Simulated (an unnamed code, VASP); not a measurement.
# H17C8S3NO5F6: VASP beside the unnamed code, part 2 of 3

One calculation is typed for both programs; each brings its own data sets. How far apart do they land? The cell is taken from a series of runs on this material, whose earlier steps may have relaxed, scaled, displaced or heated it; both programs get it as it stands.

VASP 6.6.1 and the unnamed code.

So far. Step 2 (VASP: single point, PBE with D4, pair 1): The run ends at a pressure of 2.49 GPa, with forces up to 4.9 eV/Å.

### 5. VASP: single point, PBE with D4, pair 2

Level of this step: PBE with D4; plane waves and PAW (C, S, H, N, O, F) (VASP).

With cell and atoms fixed, the geometry can't cause a difference; cores, projectors, grids and the points listed under the comparison can. The cell compared in this pair holds 1281.15 Å³, against 1195.69 Å³ for the pair before.

The input, INCAR:

```
SYSTEM = H17C8S3NO5F6
PREC = Accurate
ENCUT = 600
EDIFF = 1E-06
NELM = 120
ISMEAR = 0
SIGMA = 0.01
LREAL = Auto
ALGO = Normal
GGA = PE
IVDW = 13
NBANDS = 304
LORBIT = 11
LWAVE = .FALSE.
LCHARG = .FALSE.
ISIF = 2
LASPH = .TRUE.
GGA_COMPAT = .FALSE.
EFERMI = MIDGAP
NCORE = 4
```

The input, POSCAR:

```
H17C8S3NO5F6
1.0
   10.8609300000      0.0000000000      0.0000000000
    0.0000000000     10.8609300000      0.0000000000
    0.0000000000      0.0000000000     10.8609300000
C S H N O F
24 9 51 3 15 18
Direct
    0.6539500000      0.7018300000      0.4775700000
    0.5166300000      0.6915500000      0.4554700000
    0.4913000000      0.4555300000      0.3676600000
    0.4957300000      0.3778800000      0.2479300000
    0.3149800000      0.6359700000      0.3344200000
    0.2391500000      0.5852300000      0.2364300000
    0.6507800000      0.0460500000      0.4699300000
    0.5833300000      0.0333300000      0.3457400000
    0.7436000000      0.1510200000      0.1881500000
    0.8628300000      0.1480000000      0.1087000000
    0.5936800000      0.9935600000      0.0978300000
    0.5327300000      0.8712400000      0.0980700000
    0.4243800000      0.8950800000      0.7834000000
    0.3568400000      0.0139200000      0.7914500000
    0.1882500000      0.9494500000      0.9576800000
    0.2085000000      0.8517100000      0.0528100000
    0.2249900000      0.1878300000      0.8988000000
    0.1671600000      0.2406600000      0.0152700000
    0.0255400000      0.8896200000      0.3974200000
    0.1290300000      0.3001400000      0.5203200000
    0.8552400000      0.8624000000      0.7595600000
    0.1689800000      0.6122200000      0.6747800000
    0.7540000000      0.1824000000      0.7351900000
    0.5169600000      0.4898100000      0.8775300000
    0.4840600000      0.6193200000      0.3156100000
    0.7006400000      0.9969800000      0.2270600000
    0.3141700000      0.0533500000      0.9472400000
    0.1161500000      0.9397700000      0.5297400000
    0.0886700000      0.1647900000      0.4353100000
    0.8780800000      0.6973100000      0.7691200000
[... 84 atom lines left out ...]
    0.8422100000      0.1357000000      0.6515800000
    0.6683100000      0.0900300000      0.7506200000
    0.8228100000      0.2010700000      0.8422900000
    0.5167300000      0.5997800000      0.9423100000
    0.5132400000      0.5217400000      0.7573000000
    0.4097000000      0.4331600000      0.9007300000
```

The input, KPOINTS:

```
Automatic mesh
0
Gamma
1 1 1
0 0 0
```

The projector-augmented-wave data sets are C, S, H, N, O and F (PBE family, release 64).

Started as:

```
> mpirun -np 16 vasp_gam
```

Numbers of over 12 decimals in the logs are rounded to 6 here.

Log:

```text
[... set-up lines as in an earlier step ...]
 entering main loop
       N       E                     dE             d eps       ncg     rms          rms(c)
DAV:   1     0.393022678789E+04    0.39302E+04   -0.26610E+05   624   0.153E+03
DAV:   2    -0.308273310261E+03   -0.42385E+04   -0.40226E+04   752   0.351E+02
DAV:   3    -0.691143117631E+03   -0.38287E+03   -0.37933E+03   744   0.109E+02
DAV:   4    -0.699185305681E+03   -0.80422E+01   -0.80041E+01   744   0.171E+01
[...]
DAV:  17    -0.628571258418E+03    0.71562E-05   -0.32265E-05   792   0.218E-02    0.142E-02
DAV:  18    -0.628571259265E+03   -0.84689E-06   -0.14607E-05   720   0.912E-03    0.669E-03
DAV:  19    -0.628571259211E+03    0.54097E-07   -0.11468E-06   504   0.323E-03
   1 F= -.63633634E+03 E0= -.63633634E+03  d E =0.000000E+00
```

Hardware: 16 MPI ranks of Intel Xeon Platinum 8488C (Sapphire Rapids), shared host.

OUTCAR, selected parts (step 5):

```text
  FREE ENERGIE OF THE ION-ELECTRON SYSTEM (eV)
  ---------------------------------------------------
  free  energy   TOTEN  =      -636.3363362207 eV

  energy  without entropy=     -636.3363362207  energy(sigma->0) =     -636.33633622
```

The run ends at a pressure of 1.64 GPa, with forces up to 3.8 eV/Å.

### 6. The unnamed code: single point, PBE with D4, pair 2

The same cell, functional and mesh now go to the unnamed code, which takes its cutoff from its data sets.

The cell is taken from a series of runs on this material, whose earlier steps may have relaxed, scaled, displaced or heated it; both programs get it as it stands.

The input, input.yaml:

```yaml
crystal:
  lattice:
    - [10.86093, 0.0, 0.0]
    - [0.0, 10.86093, 0.0]
    - [0.0, 0.0, 10.86093]
  atoms:
    - { symbol: C, position: [0.65395, 0.70183, 0.47757] }
    - { symbol: C, position: [0.51663, 0.69155, 0.45547] }
    - { symbol: S, position: [0.48406, 0.61932, 0.31561] }
    - { symbol: C, position: [0.4913, 0.45553, 0.36766] }
    - { symbol: C, position: [0.49573, 0.37788, 0.24793] }
    - { symbol: C, position: [0.31498, 0.63597, 0.33442] }
    - { symbol: C, position: [0.23915, 0.58523, 0.23643] }
    - { symbol: H, position: [0.69977, 0.61238, 0.46464] }
    - { symbol: H, position: [0.68639, 0.76603, 0.4095] }
    - { symbol: H, position: [0.67332, 0.7255, 0.57346] }
    - { symbol: H, position: [0.4772, 0.64339, 0.5325] }
    - { symbol: H, position: [0.47784, 0.78382, 0.46328] }
    - { symbol: H, position: [0.57266, 0.44455, 0.42158] }
    - { symbol: H, position: [0.40086, 0.43544, 0.41457] }
    - { symbol: H, position: [0.57984, 0.4024, 0.19307] }
    - { symbol: H, position: [0.40786, 0.38387, 0.1951] }
    - { symbol: H, position: [0.49883, 0.28298, 0.27394] }
    - { symbol: H, position: [0.28282, 0.59324, 0.42124] }
    - { symbol: H, position: [0.29735, 0.73466, 0.33561] }
    - { symbol: H, position: [0.13931, 0.61394, 0.23471] }
    - { symbol: H, position: [0.2355, 0.47954, 0.23257] }
    - { symbol: H, position: [0.28593, 0.61582, 0.14809] }
    - { symbol: C, position: [0.65078, 0.04605, 0.46993] }
    - { symbol: C, position: [0.58333, 0.03333, 0.34574] }
    - { symbol: S, position: [0.70064, 0.99698, 0.22706] }
    - { symbol: C, position: [0.7436, 0.15102, 0.18815] }
    - { symbol: C, position: [0.86283, 0.148, 0.1087] }
    - { symbol: C, position: [0.59368, 0.99356, 0.09783] }
    - { symbol: C, position: [0.53273, 0.87124, 0.09807] }
    - { symbol: H, position: [0.58122, 0.05594, 0.54154] }
    - { symbol: H, position: [0.71374, 0.12561, 0.48419] }
    - { symbol: H, position: [0.70506, 0.95879, 0.48931] }
    - { symbol: H, position: [0.52671, 0.10626, 0.31591] }
    - { symbol: H, position: [0.52018, 0.9598, 0.34503] }
    - { symbol: H, position: [0.75825, 0.2068, 0.27089] }
    - { symbol: H, position: [0.66832, 0.20014, 0.14032] }
    - { symbol: H, position: [0.84925, 0.09256, 0.02562] }
    - { symbol: H, position: [0.88443, 0.2442, 0.08332] }
    - { symbol: H, position: [0.92883, 0.11135, 0.16595] }
    - { symbol: H, position: [0.53395, 0.07298, 0.10185] }
    - { symbol: H, position: [0.64604, 0.0026, 0.01161] }
    - { symbol: H, position: [0.51168, 0.84089, 0.00288] }
    - { symbol: H, position: [0.45343, 0.88137, 0.15634] }
    - { symbol: H, position: [0.59898, 0.80011, 0.13546] }
    - { symbol: C, position: [0.42438, 0.89508, 0.7834] }
    - { symbol: C, position: [0.35684, 0.01392, 0.79145] }
    - { symbol: S, position: [0.31417, 0.05335, 0.94724] }
    - { symbol: C, position: [0.18825, 0.94945, 0.95768] }
    - { symbol: C, position: [0.2085, 0.85171, 0.05281] }
    - { symbol: C, position: [0.22499, 0.18783, 0.8988] }
    - { symbol: C, position: [0.16716, 0.24066, 0.01527] }
[... 13 lines left out ...]
    - { symbol: H, position: [0.10184, 0.17134, 0.04827] }
    - { symbol: H, position: [0.12073, 0.32475, 0.00359] }
    - { symbol: "N", position: [0.07409, 0.07306, 0.5492] }
    - { symbol: S, position: [0.11615, 0.93977, 0.52974] }
    - { symbol: O, position: [0.08125, 0.86529, 0.6337] }
    - { symbol: O, position: [0.24454, 0.91727, 0.49661] }
    - { symbol: C, position: [0.02554, 0.88962, 0.39742] }
    - { symbol: F, position: [0.02558, 0.76284, 0.37771] }
    - { symbol: F, position: [0.06659, 0.93966, 0.28734] }
    - { symbol: F, position: [0.90531, 0.92222, 0.40946] }
    - { symbol: S, position: [0.08867, 0.16479, 0.43531] }
    - { symbol: O, position: [0.18751, 0.14349, 0.34876] }
    - { symbol: O, position: [0.96764, 0.19163, 0.38667] }
    - { symbol: C, position: [0.12903, 0.30014, 0.52032] }
    - { symbol: F, position: [0.22268, 0.27306, 0.59515] }
    - { symbol: F, position: [0.16938, 0.39454, 0.45315] }
    - { symbol: F, position: [0.03558, 0.33608, 0.60158] }
    - { symbol: "N", position: [0.00477, 0.70185, 0.84386] }
    - { symbol: S, position: [0.87808, 0.69731, 0.76912] }
    - { symbol: O, position: [0.77296, 0.64582, 0.83411] }
    - { symbol: O, position: [0.88822, 0.65837, 0.64228] }
    - { symbol: C, position: [0.85524, 0.8624, 0.75956] }
    - { symbol: F, position: [0.86098, 0.90228, 0.63858] }
    - { symbol: F, position: [0.93791, 0.94082, 0.81873] }
    - { symbol: F, position: [0.74629, 0.89262, 0.80968] }
    - { symbol: S, position: [0.08622, 0.58163, 0.81511] }
    - { symbol: O, position: [0.18884, 0.57285, 0.89788] }
    - { symbol: O, position: [0.01577, 0.46709, 0.79288] }
    - { symbol: C, position: [0.16898, 0.61222, 0.67478] }
    - { symbol: F, position: [0.24584, 0.70463, 0.67651] }
    - { symbol: F, position: [0.23665, 0.51148, 0.64712] }
    - { symbol: F, position: [0.09522, 0.62893, 0.56919] }
    - { symbol: "N", position: [0.72252, 0.41667, 0.78916] }
    - { symbol: S, position: [0.68563, 0.33302, 0.67737] }
    - { symbol: O, position: [0.7473, 0.34571, 0.56128] }
    - { symbol: O, position: [0.55186, 0.31179, 0.67044] }
    - { symbol: C, position: [0.754, 0.1824, 0.73519] }
    - { symbol: F, position: [0.84221, 0.1357, 0.65158] }
    - { symbol: F, position: [0.66831, 0.09003, 0.75062] }
    - { symbol: F, position: [0.82281, 0.20107, 0.84229] }
    - { symbol: S, position: [0.64373, 0.39169, 0.91017] }
    - { symbol: O, position: [0.59049, 0.27278, 0.92152] }
    - { symbol: O, position: [0.69613, 0.43703, 0.0267] }
    - { symbol: C, position: [0.51696, 0.48981, 0.87753] }
    - { symbol: F, position: [0.51673, 0.59978, 0.94231] }
    - { symbol: F, position: [0.51324, 0.52174, 0.7573] }
    - { symbol: F, position: [0.4097, 0.43316, 0.90073] }
    - { symbol: O, position: [0.86511, 0.56097, 0.1832] }
    - { symbol: H, position: [0.80974, 0.49914, 0.14334] }
    - { symbol: H, position: [0.88742, 0.53216, 0.26776] }
    - { symbol: O, position: [0.86218, 0.79866, 0.08883] }
    - { symbol: H, position: [0.82789, 0.84916, 0.15776] }
    - { symbol: H, position: [0.8522, 0.70924, 0.10838] }
    - { symbol: O, position: [0.89151, 0.48634, 0.41617] }
    - { symbol: H, position: [0.90429, 0.55276, 0.47864] }
    - { symbol: H, position: [0.83472, 0.42248, 0.45045] }
kpoints:
  mp_grid: { grid: [1, 1, 1] }
hamiltonian:
  xc: pbe
  dispersion: d4
scf:
  occupations: { method: fixed }
output:
  forces: true
  stress: true
  populations: true
  dos:
    method: { smearing: { sigma: 0.1 } }
    de: 0.1
    projected: { site_lists: { C: [C], F: [F], H: [H], "N": ["N"], O: [O] } }
  eigenvalues: true
  write_density: true
  write_potential: true
  volumetric_format: npy
```

Started as:

```
> dft run input.yaml --threads 8 --pin off --max-ram 15872MiB --backend cpu --events-out ev --progress --plain --runs-dir out
```

Log:

```text
[...]
Crystal: 120 atoms, lattice volume = 1281.153 Å³
Basis set: ecut = 420 eV, 25173 PW (Γ), exchange–correlation on 150×150×150 points (8 copies of the dense FFT grid, shifted against one another)
Bands: 336, of which v1, the nominal top of the filled ones, is band 216 counted from 1 (215 counted from 0)
Symmetry: 1 space group operations
[...]
k-points: 1
[...]
--- Löwdin populations: 120 sites ---
  site symbol       q [e]
     0      C      4.4437
     1      C      4.3894
     2      S      5.2102
     3      C      4.3127
     4      C      4.4472
     5      C      4.3278
     6      C      4.4204
     7      H      0.8021
[...]
116      H      0.6028
   117      O      6.6844
   118      H      0.5966
   119      H      0.6093
  spilling = 0.015012 (of n_electrons = 432.000000)
[key lines of the parts left out:]
SCF converged after 11 iterations
Free energy (F): -39150.991445 eV
Fermi energy:    0.823018 eV
P = ⅓ Tr σ = 1.8670 GPa (18.670 kbar)
```

Wall time 13 s (8 threads of Arm Neoverse V1, shared host); peak memory 1.6 GiB.

### 7. Side by side

Compared:

```
              quantity  unnamed  VASP  difference
        pressure (GPa)    1.87   1.64       +0.23
gap on the k mesh (eV)   3.094  3.142      -0.048
```

Forces on 8 of the 120 atoms, those with the largest forces and the largest differences (eV/Å; atoms numbered as in POSCAR):

```
atom         unnamed x, y, z            VASP x, y, z
  C6  -0.428, -1.918, -3.284  -0.444, -1.928, -3.297
 C20    -0.384, 1.466, 2.928    -0.623, 1.124, 2.686
 C21    0.817, 3.513, -0.332    0.970, 3.089, -0.317
 C22  -0.667, -0.610, -3.438  -1.042, -0.702, -3.087
 C24   -2.410, 2.613, -0.714   -2.014, 2.401, -0.572
 S28    2.108, -2.398, 1.479    2.175, -2.389, 1.671
 S32   -2.189, -2.322, 1.179   -2.152, -2.222, 0.966
F112     0.854, 0.999, 0.707     1.170, 1.380, 0.721
```

The forces differ by 120 meV/Å r.m.s., which is 12.8 % of the r.m.s. force of 0.939 eV/Å (both taken over all components). A gap on the mesh is an upper bound, since the band edges may lie between its points.

### 8. VASP: single point, PBE with D4, pair 3

With cell and atoms fixed, the geometry can't cause a difference; cores, projectors, grids and the points listed under the comparison can. The cell compared in this pair holds 1353.72 Å³, against 1281.15 Å³ for the pair before.

INCAR is that of step 5.

The input, POSCAR:

```
H17C8S3NO5F6
1.0
   11.0622300000      0.0000000000      0.0000000000
    0.0000000000     11.0622300000      0.0000000000
    0.0000000000      0.0000000000     11.0622300000
C S H N O F
24 9 51 3 15 18
Direct
    0.8668400000      0.7816800000      0.5805400000
    0.9418600000      0.7212800000      0.4895400000
    0.8779100000      0.7749800000      0.2631100000
    0.8097600000      0.8935700000      0.2794000000
    0.9307800000      0.5437800000      0.3115400000
    0.9260900000      0.4281100000      0.3809300000
    0.2830300000      0.8257700000      0.1677200000
    0.3534200000      0.8055700000      0.0482700000
    0.5562700000      0.9493700000      0.0112400000
    0.4881900000      0.0436600000      0.0827800000
    0.5466600000      0.7062900000      0.9647200000
    0.6845900000      0.6894200000      0.9464000000
    0.2508000000      0.6707400000      0.4943400000
    0.3822600000      0.6653900000      0.5494100000
    0.6045800000      0.5505500000      0.5652100000
    0.6099800000      0.4879100000      0.6843200000
    0.5020700000      0.6038500000      0.3491100000
    0.5649000000      0.5102100000      0.2726800000
    0.2906300000      0.3594200000      0.9132500000
    0.0233900000      0.6548500000      0.8699200000
    0.8069100000      0.2826400000      0.1033900000
    0.8756800000      0.2273400000      0.7045000000
    0.2666500000      0.0422300000      0.7324700000
    0.5619800000      0.0476800000      0.4457800000
    0.8377300000      0.6591800000      0.3784000000
    0.5175100000      0.8094700000      0.0861900000
    0.4553900000      0.5307300000      0.4887100000
    0.1717900000      0.4374200000      0.0019400000
    0.0774300000      0.5193200000      0.8072700000
    0.7307800000      0.3152000000      0.9660200000
[... 84 atom lines left out ...]
    0.2431700000      0.9236400000      0.7213900000
    0.1793100000      0.0936600000      0.6604600000
    0.2473500000      0.0666500000      0.8496600000
    0.6310900000      0.0892400000      0.5368500000
    0.5742700000      0.9244700000      0.4396900000
    0.6084600000      0.0989700000      0.3436400000
```

KPOINTS is that of step 5.

Started as:

```
> mpirun -np 16 vasp_gam
```

Log:

```text
[... set-up lines as in an earlier step ...]
 entering main loop
       N       E                     dE             d eps       ncg     rms          rms(c)
DAV:   1     0.397719466964E+04    0.39772E+04   -0.26320E+05   616   0.152E+03
DAV:   2    -0.289176794445E+03   -0.42664E+04   -0.40339E+04   744   0.347E+02
DAV:   3    -0.690779377028E+03   -0.40160E+03   -0.39806E+03   736   0.111E+02
DAV:   4    -0.699687138349E+03   -0.89078E+01   -0.88561E+01   736   0.178E+01
[...]
DAV:  18    -0.628804019386E+03    0.20147E-05   -0.40946E-05   744   0.155E-02    0.110E-02
DAV:  19    -0.628804018079E+03    0.13070E-05   -0.31013E-06   640   0.497E-03    0.667E-03
DAV:  20    -0.628804017627E+03    0.45209E-06   -0.65624E-07   496   0.219E-03
   1 F= -.63620628E+03 E0= -.63620628E+03  d E =0.000000E+00
```

Parts of OUTCAR (step 8):

```text
  FREE ENERGIE OF THE ION-ELECTRON SYSTEM (eV)
  ---------------------------------------------------
  free  energy   TOTEN  =      -636.2062818464 eV

  energy  without entropy=     -636.2062818464  energy(sigma->0) =     -636.20628185
```

The run ends at a pressure of 1.54 GPa, with forces up to 4.1 eV/Å.

(Continued in part 3 of 3.)

[Lines on the potential files, build, host, timing and source positions are cut from VASP's logs without a mark.]

[Logs are printed without paths, hosts, clocks, repeated set-up lines and the standing remarks that a program may print on its own settings, such as how far it seeks lower states.]

[Hosts, paths, dates, database ids (printed as entryN), source tags and the programs' standing remarks are cut or masked in the printed files.]

[VASP runs that did not converge can be left out without a line of their own.]
